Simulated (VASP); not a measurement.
These are PBE GGA, VASP's PBE PAW potentials (set 64) (plane waves; VASP) values and carry that method's errors.

A VASP calculation is set up with these files.

INCAR:
```
ENCUT  =  650   # plane-wave cut-off (eV)
EDIFF  =  1E-7
GGA  =  PE
LWAVE  =  .False.
NFREE  =  2
NELM  =  100   # most electronic steps
ISIF  =  3
ISMEAR  =  1   # Methfessel-Paxton
PREC  =  Accurate
SIGMA  =  0.1   # width (eV)
LREAL  =  .False.   # projection in real space or not
LCHARG  =  .False.
IBRION  =  6   # finite differences
NSW  =  1
SYSTEM  =  AlB2
LASPH  =  .True.   # aspherical one-centre terms
ALGO  =  Normal
POTIM  =  0.015   # step
```

File KPOINTS:
```
Regular mesh
0
gamma
11 11 8
```

File POSCAR:
```
AlB2
1.0
  1.5031607221  -2.6035502789   0.0000000000
  1.5031607221   2.6035502789   0.0000000000
  0.0000000000   0.0000000000   3.2922172012
Al B
1 2
Cartesian
  3.0063214442   0.0000000000   3.2922172012
  1.5031607221   0.8678518287   1.6461086006
  1.5031607221  -0.8678518287   1.6461086006
```

POTCAR, in this order: Al B (PBE.64 set). Program: vasp_std.

The resulting files:

OUTCAR:
```
 ion  position               nearest neighbor table
   1  0.000  0.000  0.000-   2 2.39   3 2.39   2 2.39   3 2.39   3 2.39   3 2.39   2 2.39   2 2.39
                             3 2.39   3 2.39   2 2.39   2 2.39
   2  0.333  0.667  0.500-   3 1.74   3 1.74   3 1.74   1 2.39   1 2.39   1 2.39   1 2.39   1 2.39
                             1 2.39
   3  0.667  0.333  0.500-   2 1.74   2 1.74   2 1.74   1 2.39   1 2.39   1 2.39   1 2.39   1 2.39
                             1 2.39
  LATTYP: Found a hexagonal cell.
 ALAT       =     3.0063210426
 C/A-ratio  =     1.0950983460
 Subroutine PRICEL returns:
 Original cell was already a primitive cell.
 Subroutine GETGRP returns: Found 24 space group operations
The static configuration has the point symmetry D_6h.
The dynamic configuration has the point symmetry D_6h.
 Subroutine INISYM returns: Found 24 space group operations
 Subroutine IBZKPT returns following result:
 Found     80 irreducible k-points:

 Following reciprocal coordinates:
            Coordinates               Weight
  0.000000  0.000000  0.000000      1.000000
  0.090909  0.000000  0.000000      6.000000
  0.181818 -0.000000  0.000000      6.000000
  0.272727 -0.000000  0.000000      6.000000
  0.363636 -0.000000  0.000000      6.000000
  0.454545  0.000000  0.000000      6.000000
  0.090909  0.090909  0.000000      6.000000
  0.181818  0.090909  0.000000     12.000000
  0.272727  0.090909  0.000000     12.000000
  0.363636  0.090909  0.000000     12.000000
  0.454545  0.090909  0.000000      6.000000
  0.181818  0.181818  0.000000      6.000000
  0.272727  0.181818  0.000000     12.000000
  0.363636  0.181818  0.000000     12.000000
  0.272727  0.272727  0.000000      6.000000
  0.363636  0.272727  0.000000      6.000000
  0.000000  0.000000  0.125000      2.000000
  0.090909  0.000000  0.125000     12.000000
  0.181818 -0.000000  0.125000     12.000000
...
```

File OSZICAR:
```
...
  10 F= -.17290114E+02 E0= -.17290116E+02  d E =0.603824E-05
       N       E                     dE             d eps       ncg     rms          rms(c)
DAV:   1    -0.172934797826E+02   -0.33662E-02   -0.30107E-01  6464   0.373E+00    0.341E-01
DAV:   2    -0.172912822153E+02    0.21976E-02   -0.25425E-03  5648   0.460E-01    0.198E-01
DAV:   3    -0.172901097293E+02    0.11725E-02   -0.18200E-03  6448   0.288E-01    0.794E-03
DAV:   4    -0.172901129688E+02   -0.32394E-05   -0.31127E-05  5432   0.589E-02    0.679E-03
DAV:   5    -0.172901135015E+02   -0.53276E-06   -0.44942E-07  7272   0.744E-03    0.702E-04
DAV:   6    -0.172901134970E+02    0.44861E-08   -0.42550E-09  3976   0.705E-04
  11 F= -.17290113E+02 E0= -.17290115E+02  d E =0.598462E-05
       N       E                     dE             d eps       ncg     rms          rms(c)
DAV:   1    -0.172915573135E+02   -0.14438E-02   -0.20391E-01  6592   0.304E+00    0.226E-01
DAV:   2    -0.172906323996E+02    0.92491E-03   -0.15389E-03  5528   0.364E-01    0.136E-01
DAV:   3    -0.172901035961E+02    0.52880E-03   -0.98153E-04  6560   0.210E-01    0.116E-02
DAV:   4    -0.172901117160E+02   -0.81199E-05   -0.22374E-05  5512   0.466E-02    0.191E-03
DAV:   5    -0.172901138181E+02   -0.21022E-05   -0.33541E-07  7096   0.499E-03    0.547E-04
DAV:   6    -0.172901139311E+02   -0.11294E-06   -0.16250E-08  3864   0.993E-04    0.204E-04
DAV:   7    -0.172901139648E+02   -0.33739E-07   -0.62774E-10  3176   0.263E-04
  12 F= -.17290114E+02 E0= -.17290112E+02  d E =-.684812E-05
       N       E                     dE             d eps       ncg     rms          rms(c)
DAV:   1    -0.172934196861E+02   -0.33058E-02   -0.32618E-01  6424   0.388E+00    0.342E-01
DAV:   2    -0.172912838928E+02    0.21358E-02   -0.31363E-03  5544   0.518E-01    0.198E-01
DAV:   3    -0.172901101190E+02    0.11738E-02   -0.18269E-03  6352   0.289E-01    0.788E-03
DAV:   4    -0.172901135351E+02   -0.34161E-05   -0.32680E-05  5328   0.595E-02    0.595E-03
DAV:   5    -0.172901139514E+02   -0.41627E-06   -0.44291E-07  7312   0.773E-03    0.150E-03
DAV:   6    -0.172901139758E+02   -0.24346E-07   -0.30600E-08  3912   0.173E-03
  13 F= -.17290114E+02 E0= -.17290112E+02  d E =-.690135E-05
       N       E                     dE             d eps       ncg     rms          rms(c)
DAV:   1    -0.172909067662E+02   -0.79281E-03   -0.15734E-01  4392   0.310E+00    0.151E-01
DAV:   2    -0.172904798896E+02    0.42688E-03   -0.16608E-03  3912   0.419E-01    0.954E-02
DAV:   3    -0.172900772812E+02    0.40261E-03   -0.55875E-04  4416   0.160E-01    0.628E-03
DAV:   4    -0.172900756500E+02    0.16312E-05   -0.12522E-05  3640   0.363E-02    0.273E-03
DAV:   5    -0.172900752796E+02    0.37045E-06   -0.12045E-06  4624   0.769E-03    0.385E-04
DAV:   6    -0.172900753362E+02   -0.56640E-07   -0.36163E-08  2304   0.196E-03
  14 F= -.17290075E+02 E0= -.17289883E+02  d E =-.577856E-03
       N       E                     dE             d eps       ncg     rms          rms(c)
DAV:   1    -0.172900839424E+02   -0.86628E-05   -0.68954E-02  2984   0.228E+00    0.609E-02
DAV:   2    -0.172900944967E+02   -0.10554E-04   -0.10503E-03  4664   0.323E-01    0.376E-02
DAV:   3    -0.172900735700E+02    0.20927E-04   -0.12868E-04  3680   0.784E-02    0.761E-03
DAV:   4    -0.172900749568E+02   -0.13868E-05   -0.44381E-06  3848   0.211E-02    0.418E-03
DAV:   5    -0.172900753929E+02   -0.43610E-06   -0.25993E-07  4280   0.582E-03    0.320E-04
DAV:   6    -0.172900753918E+02    0.11433E-08   -0.85433E-09  2064   0.771E-04
  15 F= -.17290075E+02 E0= -.17289883E+02  d E =-.577861E-03
       N       E                     dE             d eps       ncg     rms          rms(c)
DAV:   1    -0.172896327573E+02    0.44264E-03   -0.57289E-02  1472   0.207E+00    0.545E-02
DAV:   2    -0.172896713999E+02   -0.38643E-04   -0.15738E-03  2096   0.387E-01    0.313E-02
DAV:   3    -0.172896447445E+02    0.26655E-04   -0.11071E-04  1744   0.786E-02    0.969E-03
DAV:   4    -0.172896433022E+02    0.14423E-05   -0.98121E-06  1744   0.290E-02    0.421E-03
DAV:   5    -0.172896421478E+02    0.11545E-05   -0.23964E-06  1872   0.109E-02    0.462E-04
DAV:   6    -0.172896421442E+02    0.35797E-08   -0.91922E-08  1120   0.289E-03
  16 F= -.17289642E+02 E0= -.17289449E+02  d E =-.579357E-03
       N       E                     dE             d eps       ncg     rms          rms(c)
DAV:   1    -0.172897261032E+02   -0.83955E-04   -0.13548E-01  1664   0.311E+00    0.925E-02
DAV:   2    -0.172897011073E+02    0.24996E-04   -0.35453E-03  1792   0.604E-01    0.502E-02
DAV:   3    -0.172896372524E+02    0.63855E-04   -0.44897E-04  1648   0.159E-01    0.121E-02
DAV:   4    -0.172896412510E+02   -0.39986E-05   -0.29186E-05  1584   0.522E-02    0.704E-03
DAV:   5    -0.172896421422E+02   -0.89118E-06   -0.51834E-07  2016   0.908E-03    0.485E-04
DAV:   6    -0.172896421472E+02   -0.50596E-08   -0.41735E-09  1032   0.769E-04
  17 F= -.17289642E+02 E0= -.17289449E+02  d E =-.579351E-03
       N       E                     dE             d eps       ncg     rms          rms(c)
DAV:   1    -0.172889759274E+02    0.66621E-03   -0.25522E-01  4952   0.454E+00    0.123E-01
DAV:   2    -0.172886703580E+02    0.30557E-03   -0.29795E-03  8624   0.550E-01    0.664E-02
DAV:   3    -0.172884804885E+02    0.18987E-03   -0.70183E-04  6312   0.195E-01    0.953E-03
DAV:   4    -0.172884784999E+02    0.19886E-05   -0.36399E-05  6888   0.581E-02    0.562E-03
DAV:   5    -0.172884759688E+02    0.25311E-05   -0.10114E-05  6752   0.227E-02    0.794E-04
DAV:   6    -0.172884759866E+02   -0.17752E-07   -0.52739E-07  6160   0.695E-03
  18 F= -.17288476E+02 E0= -.17288358E+02  d E =-.354699E-03
       N       E                     dE             d eps       ncg     rms          rms(c)
DAV:   1    -0.172907491282E+02   -0.22732E-02   -0.52204E-01  4928   0.640E+00    0.240E-01
DAV:   2    -0.172890472439E+02    0.17019E-02   -0.54912E-03  7176   0.699E-01    0.123E-01
DAV:   3    -0.172884696440E+02    0.57760E-03   -0.22914E-03  6832   0.352E-01    0.147E-02
DAV:   4    -0.172884758761E+02   -0.62321E-05   -0.87650E-05  5920   0.932E-02    0.827E-03
DAV:   5    -0.172884759779E+02   -0.10176E-06   -0.10096E-06  7832   0.105E-02    0.110E-03
DAV:   6    -0.172884759727E+02    0.52225E-08   -0.26313E-08  4416   0.149E-03
  19 F= -.17288476E+02 E0= -.17288358E+02  d E =-.354692E-03
       N       E                     dE             d eps       ncg     rms          rms(c)
DAV:   1    -0.172910112002E+02   -0.25352E-02   -0.41930E-01  1760   0.598E+00    0.125E-01
DAV:   2    -0.172903873014E+02    0.62390E-03   -0.35216E-03  3032   0.591E-01    0.720E-02
DAV:   3    -0.172898388715E+02    0.54843E-03   -0.10181E-03  2408   0.225E-01    0.166E-02
DAV:   4    -0.172897717214E+02    0.67150E-04   -0.87042E-05  2536   0.804E-02    0.573E-03
DAV:   5    -0.172897433265E+02    0.28395E-04   -0.12596E-05  2792   0.271E-02    0.148E-03
DAV:   6    -0.172897432745E+02    0.51977E-07   -0.63409E-07  2232   0.755E-03
  20 F= -.17289743E+02 E0= -.17289551E+02  d E =-.577912E-03
       N       E                     dE             d eps       ncg     rms          rms(c)
DAV:   1    -0.172909629805E+02   -0.12197E-02   -0.73498E-01  1776   0.755E+00    0.175E-01
DAV:   2    -0.172900579480E+02    0.90503E-03   -0.73650E-03  2704   0.830E-01    0.881E-02
DAV:   3    -0.172897370446E+02    0.32090E-03   -0.16164E-03  2456   0.288E-01    0.156E-02
DAV:   4    -0.172897431123E+02   -0.60677E-05   -0.78064E-05  2280   0.882E-02    0.705E-03
DAV:   5    -0.172897438240E+02   -0.71171E-06   -0.20851E-06  2856   0.130E-02    0.181E-03
DAV:   6    -0.172897439098E+02   -0.85799E-07   -0.54492E-08  1736   0.260E-03
  21 F= -.17289744E+02 E0= -.17289551E+02  d E =-.577875E-03
```

**OUTCAR**
```
------------------------ aborting loop because EDIFF is reached ----------------------------------------
  FORCE on cell =-STRESS in cart. coord.  units (eV):
  Direction    XX          YY          ZZ          XY          YZ          ZX
  --------------------------------------------------------------------------------------
  Total        0.0116863      0.0116863      0.0188228      0.0000000      0.0000000      0.0000000
  in kB        0.7266012      0.7266010      1.1703183      0.0000000      0.0000000      0.0000000
  external PRESSURE =       0.8745069 kB  Pullay stress =       0.0000000 kB
  volume of cell :       25.77
      direct lattice vectors                 reciprocal lattice vectors
     1.503160722 -2.603550279  0.000000000     0.332632428 -0.192045456  0.000000000
     1.503160722  2.603550279  0.000000000     0.332632428  0.192045456  0.000000000
     0.000000000  0.000000000  3.292217201     0.000000000  0.000000000  0.303746666
 POSITION                                       TOTAL-FORCE (eV/Angst)
 -----------------------------------------------------------------------------------
      0.00000      0.00000      0.00000         0.000000     -0.000000     -0.055650
      1.50316      0.86785      1.63111         0.000000     -0.000000      0.097716
      1.50316     -0.86785      1.64611        -0.000000      0.000000     -0.042066
 -----------------------------------------------------------------------------------
    total drift:                               -0.000000     -0.000000      0.000029
  FREE ENERGIE OF THE ION-ELECTRON SYSTEM (eV)
  ---------------------------------------------------
  free  energy   TOTEN  =       -17.2897439098 eV

  energy  without entropy=      -17.2891660346  energy(sigma->0) =      -17.28955128

   1 f  =   27.752329 THz   174.373025 2PiTHz  925.718047 cm-1   114.774358 meV
             X         Y         Z           dx          dy          dz
      0.000000  0.000000  0.000000     0.000000   -0.000000    0.000000
      1.503161  0.867852  1.646109     0.707107   -0.000000    0.000000
      1.503161 -0.867852  1.646109    -0.707107    0.000000    0.000000

   2 f  =   27.752324 THz   174.372994 2PiTHz  925.717882 cm-1   114.774338 meV
             X         Y         Z           dx          dy          dz
      0.000000  0.000000  0.000000     0.000000    0.000000   -0.000000
      1.503161  0.867852  1.646109    -0.000000   -0.707107   -0.000000
      1.503161 -0.867852  1.646109     0.000000    0.707107    0.000000

   3 f  =   14.512203 THz    91.182859 2PiTHz  484.074975 cm-1    60.017621 meV
             X         Y         Z           dx          dy          dz
      0.000000  0.000000  0.000000    -0.000000   -0.000000    0.000000
      1.503161  0.867852  1.646109     0.000000    0.000000   -0.707107
      1.503161 -0.867852  1.646109     0.000000    0.000000    0.707107

   4 f  =   12.293346 THz    77.241373 2PiTHz  410.061895 cm-1    50.841172 meV
             X         Y         Z           dx          dy          dz
      0.000000  0.000000  0.000000    -0.000000   -0.000000    0.666984
      1.503161  0.867852  1.646109     0.000000    0.000000   -0.526845
      1.503161 -0.867852  1.646109     0.000000    0.000000   -0.526845

   5 f  =    8.532294 THz    53.609983 2PiTHz  284.606683 cm-1    35.286716 meV
             X         Y         Z           dx          dy          dz
      0.000000  0.000000  0.000000     0.666648    0.000000    0.000000
      1.503161  0.867852  1.646109    -0.527058   -0.000000   -0.000000
      1.503161 -0.867852  1.646109    -0.527058   -0.000000   -0.000000

   6 f  =    8.532292 THz    53.609973 2PiTHz  284.606633 cm-1    35.286709 meV
             X         Y         Z           dx          dy          dz
      0.000000  0.000000  0.000000    -0.000000    0.666648    0.000000
      1.503161  0.867852  1.646109     0.000000   -0.527058    0.000000
      1.503161 -0.867852  1.646109     0.000000   -0.527058    0.000000

   7 f/i=    0.000022 THz     0.000138 2PiTHz    0.000734 cm-1     0.000091 meV
             X         Y         Z           dx          dy          dz
      0.000000  0.000000  0.000000    -0.000000    0.000000   -0.745072
      1.503161  0.867852  1.646109    -0.000000    0.000000   -0.471629
      1.503161 -0.867852  1.646109    -0.000000    0.000000   -0.471629

   8 f/i=    0.003859 THz     0.024245 2PiTHz    0.128711 cm-1     0.015958 meV
             X         Y         Z           dx          dy          dz
      0.000000  0.000000  0.000000    -0.001784    0.745370    0.000000
      1.503161  0.867852  1.646109    -0.001128    0.471390    0.000000
      1.503161 -0.867852  1.646109    -0.001128    0.471390    0.000000

   9 f/i=    0.003859 THz     0.024245 2PiTHz    0.128711 cm-1     0.015958 meV
             X         Y         Z           dx          dy          dz
      0.000000  0.000000  0.000000    -0.745370   -0.001784    0.000000
      1.503161  0.867852  1.646109    -0.471390   -0.001128    0.000000
      1.503161 -0.867852  1.646109    -0.471390   -0.001128    0.000000

 ELASTIC MODULI CONTR FROM IONIC RELAXATION (kBar)
 Direction    XX          YY          ZZ          XY          YZ          ZX
 --------------------------------------------------------------------------------
 XX         -70.7578     70.7578     -0.0000     -0.0000      0.0000      0.0000
 YY          70.7578    -70.7578      0.0000      0.0000      0.0000      0.0000
 ZZ          -0.0000      0.0000     -0.0000     -0.0000      0.0000      0.0000
 XY          -0.0000      0.0000     -0.0000    -70.7578      0.0000      0.0000
 YZ           0.0000      0.0000      0.0000      0.0000      0.0000      0.0000
 ZX           0.0000      0.0000      0.0000      0.0000      0.0000      0.0000
 --------------------------------------------------------------------------------

 TOTAL ELASTIC MODULI (kBar)
 Direction    XX          YY          ZZ          XY          YZ          ZX
 --------------------------------------------------------------------------------
 XX        5760.9034   1034.9074   -164.7640     -0.0000     -0.0000     -0.0000
 YY        1034.9074   5760.8993   -164.7639      0.0000      0.0000      0.0000
 ZZ        -164.7640   -164.7639   4169.7608      0.0000      0.0000      0.0000
 XY          -0.0000      0.0000      0.0000   2362.9970      0.0000      0.0000
 YZ          -0.0000      0.0000      0.0000      0.0000    287.2086      0.0000
 ZX           0.0000     -0.0000      0.0000      0.0000      0.0000    287.2087
 --------------------------------------------------------------------------------
```
(Selected blocks of OUTCAR.)

Finite-difference elastic constants of metals are sensitive to mesh and smearing; shear constants can be off by tens of GPa.

The compound is AlB2 in the AlB2 type structure. It was relaxed first. The electron count is odd and the run is not spin-polarised, which forces a metal.
